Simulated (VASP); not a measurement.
# Na3Ga (Pm-3m) in VASP: single point with PBEsol

Aim: the single point of Na3Ga with PBEsol.

Program: VASP 6.6.1. These are calculated values, not measurements. Logs are shortened: lines on timing, memory, paths and dates and some standing lists are left out, and cuts for length are marked.

## (1) The cell of the first run

Symmetry: Pm-3m, No. 221, cubic system. Conventional cell: a = 4.615 Å, b = 4.615 Å, c = 4.615 Å, α = 90.00°, β = 90.00°, γ = 90.00°. Within 3.0 Å of Ga (site symmetry m-3m) lie 6 Na at 2.31 Å. Na (site symmetry 4/mmm) has 2 Ga at 2.31 Å within 3.0 Å.

## (2) Single point, PBEsol

Contents of INCAR:

```
SYSTEM = Na3Ga
  PREC = Accurate
  ENCUT = 500
  EDIFF = 1E-6
  ISMEAR = -1
  SIGMA = 0.05
  LREAL = .False.
  LASPH = .True.
  NELM = 120
  ALGO = Normal
  ISIF = 2
  LWAVE = .False.
  LCHARG = .False.
  GGA = PS
  NBANDS = 25
  GGA_COMPAT = .False.
```

Contents of KPOINTS:

```
Automatic mesh
0
Gamma
  4 4 4
  0 0 0
```

Contents of POSCAR:

```
Na3Ga
1.0
    4.6145828243      0.0000000000      0.0000000000
    0.0000000000      4.6145828243      0.0000000000
    0.0000000000      0.0000000000      4.6145828243
Ga Na
1 3
Direct
    0.0000000000      0.0000000000      0.0000000000
    0.5000000000      0.0000000000      0.0000000000
    0.0000000000      0.0000000000      0.5000000000
    0.0000000000      0.5000000000      0.0000000000
```

Potentials or basis: VASP PAW PBE potentials, release 64 (Ga_d, Na_pv).

Command:

```sh
cat potpaw_PBE.64/Ga_d/POTCAR potpaw_PBE.64/Na_pv/POTCAR > POTCAR
mpirun -np 1 vasp_std > vasp.out
```

OUTCAR:

```text
SYSTEM = Na3Ga
   PREC = Accurate
   ENCUT = 500
   EDIFF = 1E-6
   ISMEAR = -1
   LREAL = .False.
   LASPH = .True.
   NELM = 120
   ISIF = 2
   GGA = PS

 ion  position               nearest neighbor table
   1  0.000  0.000  0.000-   2 2.31   3 2.31   4 2.31   3 2.31   4 2.31   2 2.31
   2  0.500  0.000  0.000-   1 2.31   1 2.31
   3  0.000  0.000  0.500-   1 2.31   1 2.31
   4  0.000  0.500  0.000-   1 2.31   1 2.31

  LATTYP: Found a simple cubic cell.
 ALAT       =     4.6145828243

  Lattice vectors:

 A1 = (   4.6145828243,   0.0000000000,   0.0000000000)
 A2 = (   0.0000000000,   4.6145828243,   0.0000000000)
 A3 = (   0.0000000000,   0.0000000000,   4.6145828243)

Analysis of symmetry for initial positions (statically):
=====================================================================
 Subroutine PRICEL returns:
 Original cell was already a primitive cell.

 Routine SETGRP: Setting up the symmetry group for a
 simple cubic supercell.

 Subroutine GETGRP returns: Found 48 space group operations
 (whereof 48 operations were pure point group operations)
 out of a pool of 48 trial point group operations.

The static configuration has the point symmetry O_h .

Analysis of symmetry for dynamics (positions and initial velocities):
=====================================================================
 Subroutine PRICEL returns:
 Original cell was already a primitive cell.

 Routine SETGRP: Setting up the symmetry group for a
 simple cubic supercell.

 Subroutine GETGRP returns: Found 48 space group operations
 (whereof 48 operations were pure point group operations)
 out of a pool of 48 trial point group operations.

The dynamic configuration has the point symmetry O_h .

 Subroutine INISYM returns: Found 48 space group operations
 (whereof 48 operations are pure point group operations),
 and found     1 'primitive' translations

----------------------------------------------------------------------------------------

                                     Primitive cell

  volume of cell :      98.2647

  direct lattice vectors                    reciprocal lattice vectors
     4.614582824  0.000000000  0.000000000     0.216704313  0.000000000  0.000000000
     0.000000000  4.614582824  0.000000000     0.000000000  0.216704313  0.000000000
     0.000000000  0.000000000  4.614582824     0.000000000  0.000000000  0.216704313

  length of vectors
     4.614582824  4.614582824  4.614582824     0.216704313  0.216704313  0.216704313

  position of ions in fractional coordinates (direct lattice)
     0.000000000  0.000000000  0.000000000
     0.500000000  0.000000000  0.000000000
     0.000000000  0.000000000  0.500000000
     0.000000000  0.500000000  0.000000000

  ion indices of the primitive-cell ions
   primitive index   ion index
                 1           1
                 2           2
                 3           3
                 4           4

----------------------------------------------------------------------------------------

 KPOINTS: Automatic mesh

Automatic generation of k-mesh.
 Grid dimensions read from file:
 generate k-points for:    4    4    4

 Generating k-lattice:

  Cartesian coordinates                     Fractional coordinates (reciprocal lattice)
     0.054176078  0.000000000  0.000000000     0.250000000  0.000000000  0.000000000
     0.000000000  0.054176078  0.000000000     0.000000000  0.250000000  0.000000000
     0.000000000  0.000000000  0.054176078     0.000000000  0.000000000  0.250000000

  Length of vectors
     0.054176078  0.054176078  0.054176078

  Shift w.r.t. Gamma in fractional coordinates (k-lattice)
     0.000000000  0.000000000  0.000000000

 Subroutine IBZKPT returns following result:
 ===========================================

 Found     10 irreducible k-points:

 Following reciprocal coordinates:
            Coordinates               Weight
  0.000000  0.000000  0.000000      1.000000
  0.250000  0.000000  0.000000      6.000000
  0.500000  0.000000  0.000000      3.000000
  0.250000  0.250000  0.000000     12.000000
  0.500000  0.250000  0.000000     12.000000
  0.500000  0.500000  0.000000      3.000000
  0.250000  0.250000  0.250000      8.000000
  0.500000  0.250000  0.250000     12.000000
  0.500000  0.500000  0.250000      6.000000
  0.500000  0.500000  0.500000      1.000000
   k-points           NKPTS =     10   k-points in BZ     NKDIM =     10   number of bands    NBANDS=     25
   number of dos      NEDOS =    301   number of ions     NIONS =      4
   total plane-waves  NPLWV =  46656
   dimension x,y,z NGX =    36 NGY =   36 NGZ =   36
   dimension x,y,z NGXF=    72 NGYF=   72 NGZF=   72
   ions per type =               1   3
   NGX,Y,Z   is equivalent  to a cutoff of  12.97, 12.97, 12.97 a.u.
   NGXF,Y,Z  is equivalent  to a cutoff of  25.94, 25.94, 25.94 a.u.
 SYSTEM =  Na3Ga
   PREC   = accura    normal or accurate (medium, high low for compatibility)
   ISTART =      0    job   : 0-new  1-cont  2-samecut
   ICHARG =      2    charge: 1-file 2-atom 10-const
   ISPIN  =      1    spin polarized calculation?
   LNONCOLLINEAR =      F non collinear calculations
   LSORBIT =      F    spin-orbit coupling
   LASPH  =      T    aspherical Exc in radial PAW
   ENCUT  =  500.0 eV  36.75 Ry    6.06 a.u.   8.41  8.41  8.41*2*pi/ulx,y,z
   NELM   =    120;   NELMIN=  2; NELMDL= -5     # of ELM steps
   EDIFF  = 0.1E-05   stopping-criterion for ELM
   LREAL  =      F    real-space projection
   EDIFFG = 0.1E-04   stopping-criterion for IOM
   NSW    =      0    number of steps for IOM
   IBRION =     -1    ionic relax: 0-MD 1-quasi-New 2-CG
   NFREE  =      0    steps in history (QN), initial steepest desc. (CG)
   ISIF   =      2    stress and relaxation
   ISYM   =      2    0-nonsym 1-usesym 2-fastsym
   POTIM  = 0.5000    time-step for ionic-motion
   TEBEG  =    0.0;   TEEND  =   0.0 temperature during run
   PSTRESS=    0.0 pullay stress
   NELECT =      34.0000    total number of electrons
   NUPDOWN=      -1.0000    fix difference up-down
   EMIN   =  10.00;   EMAX   =-10.00  energy-range for DOS
   EFERMI =   0.00;   METHOD = LEGACY
   ISMEAR =    -1;   SIGMA  =   0.05  broadening in eV -4-tet -1-fermi 0-gaus
   EFERMI_NEDOS =   21; number of points for ismear=-14 and -15
   IALGO  =     38    algorithm
   IMIX   =      4    mixing-type and parameters
     AMIX     =   0.40;   BMIX     =  1.00
     AMIX_MAG =   1.60;   BMIX_MAG =  1.00
  volume/ion in A,a.u.               =      24.57       165.78
  Fermi-wavevector in a.u.,A,eV,Ry     =   1.149305  2.171872 17.971968  1.320902
  Thomas-Fermi vector in A             =   2.285976
   LORBIT       =      0    0 simple, 1 ext, 2 COOP (PROOUT), +10 PAW based schemes
   GGA     = PS    functional components
   LHFCALC =     F    Hartree Fock is set to
   AEXX    =    0.0000 exact exchange contribution
   IVDW    =     0    specifies the selected vdW correction
   LEPSILON=     F    determine dielectric tensor
   LRPA    =     F    only Hartree local field effects (RPA)
 non-spin polarized calculation
  energy-cutoff  :      500.00
  volume of cell :       98.26
 maximum number of plane-waves:      2517
 NGX is ok and might be reduce to    36
   NGX = 17   NGY = 17   NGZ = 17

 number of electron      34.0000037 magnetization

 Free energy of the ion-electron system (eV)
  ---------------------------------------------------
  ext. energy  EPLUGINS =         0.00000000
  ---------------------------------------------------
  free energy    TOTEN  =        -2.85742660 eV

  energy without entropy =       -2.84751433  energy(sigma->0) =       -2.85247047

 E-fermi :   1.4861     XC(G=0):  -7.8875

 val. band max:        1.1986171452   @ k =   0.2500   0.2500   0.2500
 cond. band min:       1.5663393676   @ k =   0.5000   0.2500   0.2500
 fundamental gap:      0.3677222225
 Fermi energy:         1.4860643449

 k-point     1 :       0.0000    0.0000    0.0000
  band No.  band energies     occupation
      1     -22.7909      2.00000
      2     -22.7909      2.00000
      3     -22.7909      2.00000
      4     -22.5504      2.00000
      5     -22.5504      2.00000
      6     -22.5504      2.00000
[... 17 lines left out ...]
     24       9.1933      0.00000
     25       9.6117      0.00000

 k-point     2 :       0.2500    0.0000    0.0000
  band No.  band energies     occupation
      1     -22.7989      2.00000
      2     -22.7870      2.00000
      3     -22.7870      2.00000
      4     -22.5598      2.00000
      5     -22.5532      2.00000
      6     -22.5532      2.00000
[... 17 lines left out ...]
     24       9.1582      0.00000
     25       9.4854      0.00000

 k-point     3 :       0.5000    0.0000    0.0000
  band No.  band energies     occupation
      1     -22.8072      2.00000
      2     -22.7829      2.00000
      3     -22.7829      2.00000
      4     -22.5688      2.00000
      5     -22.5574      2.00000
      6     -22.5574      2.00000
[... 17 lines left out ...]
     24       8.6737      0.00000
     25       9.9056      0.00000

 k-point     4 :       0.2500    0.2500    0.0000
  band No.  band energies     occupation
      1     -22.8270      2.00000
      2     -22.7832      2.00000
      3     -22.7666      2.00000
      4     -22.5801      2.00000
      5     -22.5537      2.00000
      6     -22.5537      2.00000
[... 17 lines left out ...]
     24       8.0954      0.00000
     25       9.2909      0.00000

 k-point     5 :       0.5000    0.2500    0.0000
  band No.  band energies     occupation
      1     -22.8444      2.00000
      2     -22.7791      2.00000
      3     -22.7573      2.00000
      4     -22.5922      2.00000
      5     -22.5583      2.00000
      6     -22.5574      2.00000
[... 17 lines left out ...]
     24       9.0490      0.00000
     25       9.5410      0.00000

 k-point     6 :       0.5000    0.5000    0.0000
  band No.  band energies     occupation
      1     -22.8680      2.00000
      2     -22.7752      2.00000
      3     -22.7453      2.00000
      4     -22.6057      2.00000
      5     -22.5582      2.00000
      6     -22.5582      2.00000
[... 17 lines left out ...]
     24       7.6129      0.00000
     25       8.6736      0.00000

 k-point     7 :       0.2500    0.2500    0.2500
  band No.  band energies     occupation
      1     -22.8555      2.00000
      2     -22.7645      2.00000
      3     -22.7645      2.00000
      4     -22.5829      2.00000
      5     -22.5773      2.00000
      6     -22.5773      2.00000
[... 17 lines left out ...]
     24       9.0079      0.00000
     25       9.2031      0.00000

 k-point     8 :       0.5000    0.2500    0.2500
  band No.  band energies     occupation
      1     -22.8765      2.00000
      2     -22.7622      2.00000
      3     -22.7535      2.00000
      4     -22.5941      2.00000
      5     -22.5887      2.00000
      6     -22.5789      2.00000
[... 17 lines left out ...]
     24       9.4519      0.00000
     25      10.2269      0.00000

 k-point     9 :       0.5000    0.5000    0.2500
  band No.  band energies     occupation
      1     -22.9011      2.00000
      2     -22.7570      2.00000
      3     -22.7453      2.00000
      4     -22.6056      2.00000
      5     -22.5912      2.00000
      6     -22.5912      2.00000
[... 17 lines left out ...]
     24      10.0054      0.00000
     25      10.0054      0.00000

 k-point    10 :       0.5000    0.5000    0.5000
  band No.  band energies     occupation
      1     -22.9278      2.00000
      2     -22.7452      2.00000
      3     -22.7452      2.00000
      4     -22.6054      2.00000
      5     -22.6054      2.00000
      6     -22.6054      2.00000
[... 17 lines left out ...]
     24      11.3958      0.00000
     25      11.3958      0.00000

------------------------ aborting loop because EDIFF is reached ----------------------------------------

  FORCE on cell =-STRESS in cart. coord.  units (eV):
  Direction    XX          YY          ZZ          XY          YZ          ZX
  --------------------------------------------------------------------------------------
  -------------------------------------------------------------------------------------
  Total       12.4089071     12.4089071     12.4089071     -0.0000000     -0.0000000      0.0000000
  in kB      202.3237093    202.3237093    202.3237093     -0.0000000     -0.0000000      0.0000000
  external PRESSURE =     202.3237093 kB  Pullay stress =       0.0000000 kB

 VOLUME and BASIS-vectors are now :
 -----------------------------------------------------------------------------
  energy-cutoff  :      500.00
  volume of cell :       98.26
      direct lattice vectors                 reciprocal lattice vectors
     4.614582824  0.000000000  0.000000000     0.216704313  0.000000000  0.000000000
     0.000000000  4.614582824  0.000000000     0.000000000  0.216704313  0.000000000
     0.000000000  0.000000000  4.614582824     0.000000000  0.000000000  0.216704313

 POSITION                                       TOTAL-FORCE (eV/Angst)
 -----------------------------------------------------------------------------------
      0.00000      0.00000      0.00000         0.000000      0.000000      0.000000
      2.30729      0.00000      0.00000         0.000000      0.000000      0.000000
      0.00000      0.00000      2.30729         0.000000      0.000000      0.000000
      0.00000      2.30729      0.00000         0.000000      0.000000      0.000000
 -----------------------------------------------------------------------------------
    total drift:                                0.000000      0.000000     -0.000000

  FREE ENERGIE OF THE ION-ELECTRON SYSTEM (eV)
  ---------------------------------------------------
  free  energy   TOTEN  =        -2.8574266020 eV

  energy  without entropy=       -2.8475143345  energy(sigma->0) =       -2.85247047
```

Wall time 16 s (1 thread of Intel Xeon 8481C, shared host); peak memory 0.2 GiB.

Results:

| Item | Value |
| --- | --- |
| Free energy | -2.8574 eV |
| Pressure | 20.2 GPa |
| Band gap on the k mesh | zero (bands 17 and 18 overlap by 1.61 eV) |

Caveat: the cell stands under pressure; the PAW data sets were made with another functional, which shifts forces and pressure a little.

The gap in the log of VASP goes by the Fermi energy; the results here count the filled bands.